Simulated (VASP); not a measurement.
All values below come from PBE GGA, VASP's PBE PAW potentials (set 64) (plane waves; VASP).

VASP input:

File POSCAR:
```
EuO
2.62140
  0.0000000000   1.0000000000   1.0000000000
  1.0000000000   0.0000000000   1.0000000000
  1.0000000000   1.0000000000   0.0000000000
Eu O
1 1
Cartesian
  0.0000000000   0.0000000000   0.0000000000
  1.0000000000   1.0000000000   1.0000000000
```

KPOINTS:
```
Automatic mesh
0
Gamma
8 8 8
0 0 0
```

### INCAR
```
! general
SYSTEM   =  EuO
PREC     =  Accurate
ENCUT    =  520
LREAL    =  .FALSE.
LASPH    =  .TRUE.

! electronic loop
EDIFF    =  1E-6
NELM     =  100
ALGO     =  Normal
LMAXMIX  =  6

! smearing
ISMEAR   =  0
SIGMA    =  0.05

! functional
GGA      =  PE

! ions
ISIF     =  2

! output
LWAVE    =  .FALSE.
LCHARG   =  .FALSE.
```

POTCAR, in this order: Eu_2 O (PBE.64 set). Program: vasp_std.

The 4f electrons are frozen in the core of the lanthanide potential, so 4f levels, which can set the real gap, and their magnetism are missing.

Q: What does the run give for the energy per atom (σ→0), pressure, band gap (on the k-mesh)?

A: 
```yaml
energy per atom (σ→0): -6.499 eV/atom
band gap (on the k-mesh): 2.93 eV
pressure: -12.09 GPa
```

**OSZICAR**
```
...
DAV:   7    -0.129934924001E+02    0.15299E+00   -0.85996E-01   995   0.793E+00    0.749E+00
DAV:   8    -0.129986280417E+02   -0.51356E-02   -0.89209E-02   978   0.417E+00    0.737E-01
DAV:   9    -0.129977838516E+02    0.84419E-03   -0.35273E-03   930   0.720E-01    0.112E-01
DAV:  10    -0.129983903681E+02   -0.60652E-03   -0.74706E-04   946   0.307E-01    0.884E-02
DAV:  11    -0.129984294441E+02   -0.39076E-04   -0.17707E-04   990   0.155E-01    0.171E-02
DAV:  12    -0.129984361839E+02   -0.67398E-05   -0.19452E-05   722   0.401E-02    0.417E-03
DAV:  13    -0.129984363332E+02   -0.14930E-06   -0.13082E-06   630   0.111E-02
   1 F= -.12998436E+02 E0= -.12998436E+02  d E =-.305195E-14
```

The compound is EuO in the rock salt structure. The cell was not relaxed at this level.
